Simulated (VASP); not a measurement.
Method: PBEsol GGA, VASP's PBE PAW potentials (set 64) (plane waves; VASP).

Input for VASP

### INCAR
```
ALGO  =  Normal
EDIFF  =  1E-6
ENCUT  =  400
GGA  =  PS
ISIF  =  2
ISMEAR  =  0
LASPH  =  .True.
LCHARG  =  .False.
LMAXMIX  =  6
LREAL  =  .False.
LWAVE  =  .False.
NELM  =  100
PREC  =  Accurate
SIGMA  =  0.01
SYSTEM  =  LiTaO3
```

File KPOINTS:
```
Automatic mesh
0
Gamma
6 6 6
0 0 0
```

File POSCAR:
```
LiTaO3
5.4768480
  0.4686965934   0.2706021785   0.8408911476
 -0.4686965934   0.2706021785   0.8408911476
  0.0000000000  -0.5412041744   0.8408911476
Li Ta O
2 2 6
Cartesian
 -0.0029855973  -0.0010292395   1.8093295054
  0.0017847966  -0.0045476996   0.5470240774
 -0.0040860969  -0.0016798978   0.0023856082
  0.0047980470   0.0022349943   1.2625173326
  0.1875990924   0.2443015651   1.0929373375
 -0.3054889404   0.0341744201   1.0874530455
  0.1179193759  -0.2795676283   1.0872941170
 -0.1200421028   0.2650026568   1.5033107172
  0.2868741865  -0.0275049723   1.5109594630
 -0.1663736984  -0.2313844553   1.5084216536
```

POTCAR, in this order: Li_sv Ta_pv O (PBE.64 set). Program: vasp_std.

Output

### OSZICAR
```
       N       E                     dE             d eps       ncg     rms          rms(c)
DAV:   1     0.528648711433E+03    0.52865E+03   -0.30543E+04  8576   0.148E+03
DAV:   2    -0.607441209568E+02   -0.58939E+03   -0.56987E+03 10558   0.430E+02
DAV:   3    -0.101188254445E+03   -0.40444E+02   -0.40255E+02 11626   0.113E+02
DAV:   4    -0.103105530145E+03   -0.19173E+01   -0.19152E+01 13542   0.203E+01
DAV:   5    -0.103266235684E+03   -0.16071E+00   -0.16070E+00 11200   0.329E+00    0.517E+01
DAV:   6    -0.882969220812E+02    0.14969E+02   -0.72841E+01  9476   0.494E+01    0.205E+01
DAV:   7    -0.880327236787E+02    0.26420E+00   -0.39311E+00  9886   0.108E+01    0.120E+01
DAV:   8    -0.879251846134E+02    0.10754E+00   -0.57925E-01 10242   0.495E+00    0.111E+00
DAV:   9    -0.879191811449E+02    0.60035E-02   -0.47963E-02 11238   0.130E+00    0.291E-01
DAV:  10    -0.879185543311E+02    0.62681E-03   -0.10081E-02 10172   0.671E-01    0.101E-01
DAV:  11    -0.879186922092E+02   -0.13788E-03   -0.10861E-03 10122   0.207E-01    0.489E-02
DAV:  12    -0.879187255513E+02   -0.33342E-04   -0.94408E-05  9520   0.616E-02    0.108E-02
DAV:  13    -0.879187291827E+02   -0.36314E-05   -0.15013E-05 11328   0.256E-02    0.608E-03
DAV:  14    -0.879187293175E+02   -0.13482E-06   -0.19949E-06  5918   0.102E-02
   1 F= -.87918729E+02 E0= -.87918729E+02  d E =-.125952E-47
```

### OUTCAR
```
------------------------ aborting loop because EDIFF is reached ----------------------------------------
  FORCE on cell =-STRESS in cart. coord.  units (eV):
  Direction    XX          YY          ZZ          XY          YZ          ZX
  --------------------------------------------------------------------------------------
  Total       -5.4677990     -4.1021148     -5.1230393      0.1679578     -0.0925333     -0.2710134
  in kB      -83.3330048    -62.5190409    -78.0786312      2.5597913     -1.4102703     -4.1304300
  external PRESSURE =     -74.6435590 kB  Pullay stress =       0.0000000 kB
  volume of cell :      105.13
      direct lattice vectors                 reciprocal lattice vectors
     2.566980000  1.482047000  4.605433000     0.194781416  0.112457098  0.072378275
    -2.566980000  1.482047000  4.605433000    -0.194781416  0.112457098  0.072378275
     0.000000000 -2.964093000  4.605433000     0.000000000 -0.224914195  0.072378299
  FREE ENERGIE OF THE ION-ELECTRON SYSTEM (eV)
  ---------------------------------------------------
  free  energy   TOTEN  =       -87.9187293175 eV

  energy  without entropy=      -87.9187293175  energy(sigma->0) =      -87.91872932
```
(Selected blocks of OUTCAR.)

At this cut-off the stress carries a Pulay error, which pulls relaxed volumes low.

The structure comes from a computed database's LiTaO3 entry; how it stands against other phases isn't given here. The cell was not relaxed at this level, atoms are displaced from their ideal sites.
